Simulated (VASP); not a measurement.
Level of theory: PBE GGA, VASP's PBE PAW potentials (set 64) (plane waves; VASP 6.6.1).

VASP ran on this input.

**INCAR**
```
ALGO  =  Normal
EDIFF  =  1E-6
ENCUT  =  400
GGA  =  PE
ISIF  =  2
ISMEAR  =  0
KGAMMA  =  .True.
KSPACING  =  0.5
LASPH  =  .True.
LCHARG  =  .False.
LMAXMIX  =  4
LREAL  =  .False.
LWAVE  =  .False.
NELM  =  100
PREC  =  Accurate
SIGMA  =  0.05
SYSTEM  =  MgSe
```

### POSCAR
```
MgSe
1
    0.0000000000     2.7846000000     2.7846000000
    2.7846000000     0.0000000000     2.7846000000
    2.7846000000     2.7846000000     0.0000000000
Mg Se
1 1
Direct
  0.0000000000   0.0000000000   0.0000000000
  0.5000000000   0.5000000000   0.5000000000
```

POTCAR, in this order: Mg Se (PBE.64 set). Program: vasp_std.

Output

File OSZICAR:
```
       N       E                     dE             d eps       ncg     rms          rms(c)
DAV:   1     0.209376493974E+02    0.20938E+02   -0.30937E+03   128   0.646E+02
DAV:   2    -0.685034515361E+01   -0.27788E+02   -0.26707E+02   168   0.874E+01
DAV:   3    -0.776156530842E+01   -0.91122E+00   -0.91122E+00   144   0.227E+01
DAV:   4    -0.776537163712E+01   -0.38063E-02   -0.38063E-02   184   0.177E+00
DAV:   5    -0.776538351687E+01   -0.11880E-04   -0.11880E-04   152   0.701E-02    0.292E+00
DAV:   6    -0.746672041962E+01    0.29866E+00   -0.63750E-01   128   0.369E+00    0.183E+00
DAV:   7    -0.741717782170E+01    0.49543E-01   -0.26195E-01   160   0.251E+00    0.922E-01
DAV:   8    -0.741657978437E+01    0.59804E-03   -0.10354E-02   136   0.745E-01    0.187E-01
DAV:   9    -0.741654970574E+01    0.30079E-04   -0.13791E-04   160   0.871E-02    0.118E-01
DAV:  10    -0.741657601536E+01   -0.26310E-04   -0.19608E-04   152   0.790E-02    0.308E-02
DAV:  11    -0.741656933306E+01    0.66823E-05   -0.26735E-05   152   0.251E-02    0.112E-02
DAV:  12    -0.741656945293E+01   -0.11987E-06   -0.27597E-06   136   0.961E-03
   1 F= -.74165695E+01 E0= -.74165695E+01  d E =-.315842E-17
```

**OUTCAR**
```
------------------------ aborting loop because EDIFF is reached ----------------------------------------
  FORCE on cell =-STRESS in cart. coord.  units (eV):
  Direction    XX          YY          ZZ          XY          YZ          ZX
  --------------------------------------------------------------------------------------
  Total       -0.4483633     -0.4483633     -0.4483633      0.0000000      0.0000000      0.0000000
  in kB      -16.6349748    -16.6349748    -16.6349748      0.0000000      0.0000000      0.0000000
  external PRESSURE =     -16.6349748 kB  Pullay stress =       0.0000000 kB
  volume of cell :       43.18
      direct lattice vectors                 reciprocal lattice vectors
     0.000000000  2.784600000  2.784600000    -0.179559003  0.179559003  0.179559003
     2.784600000  0.000000000  2.784600000     0.179559003 -0.179559003  0.179559003
     2.784600000  2.784600000  0.000000000     0.179559003  0.179559003 -0.179559003
 POSITION                                       TOTAL-FORCE (eV/Angst)
 -----------------------------------------------------------------------------------
      0.00000      0.00000      0.00000        -0.000000     -0.000000     -0.000000
      2.78460      2.78460      2.78460         0.000000      0.000000      0.000000
 -----------------------------------------------------------------------------------
    total drift:                                0.000000      0.000000      0.000000
  FREE ENERGIE OF THE ION-ELECTRON SYSTEM (eV)
  ---------------------------------------------------
  free  energy   TOTEN  =        -7.4165694529 eV

  energy  without entropy=       -7.4165694529  energy(sigma->0) =       -7.41656945
```
(Selected blocks of OUTCAR.)

**OUTCAR**
```
 val. band max:        2.7363895808   @ k =   0.0000   0.0000   0.0000

 cond. band min:       4.3958308844   @ k =   0.5000   0.5000   0.0000


 Fermi energy:         3.0265106259

 k-point     1 :       0.0000    0.0000    0.0000
  band No.  band energies     occupation
      1      -9.8637      2.00000
      2       2.7364      2.00000
      3       2.7364      2.00000
      4       2.7364      2.00000
      5       4.9032      0.00000
      6      10.1419      0.00000
      7      10.1419      0.00000
      8      10.1419      0.00000

 k-point     2 :       0.2500    0.0000    0.0000
  band No.  band energies     occupation
      1      -9.4300      2.00000
      2      -0.1235      2.00000
      3       2.4562      2.00000
      4       2.4562      2.00000
      5       6.6158      0.00000
      6       9.6823      0.00000
      7       9.6823      0.00000
      8      10.1592      0.00000

 k-point     3 :       0.5000    0.0000    0.0000
  band No.  band energies     occupation
      1      -8.8836      2.00000
      2      -1.8906      2.00000
      3       2.2230      2.00000
      4       2.2230      2.00000
      5       6.4646      0.00000
      6       8.7224      0.00000
      7       8.7224      0.00000
      8      10.8239      0.00000

 k-point     4 :       0.2500    0.2500    0.0000
  band No.  band energies     occupation
      1      -9.2938      2.00000
      2       0.1300      2.00000
      3       1.7876      2.00000
      4       1.7876      2.00000
      5       6.5472      0.00000
      6       7.9528      0.00000
      7       9.7596      0.00000
      8      12.0575      0.00000

 k-point     5 :       0.5000    0.2500    0.0000
  band No.  band energies     occupation
      1      -8.7557      2.00000
      2      -1.1545      2.00000
      3       0.6193      2.00000
      4       1.5813      2.00000
      5       6.1362      0.00000
      6       8.8996      0.00000
      7      10.5899      0.00000
...
```

The compound is MgSe in the rock salt structure. The cell was not relaxed at this level. The run is one of a series of settings (KGAMMA = .TRUE., KSPACING = 0.5, KPOINTS file removed against the base run), some of them coarse on purpose.
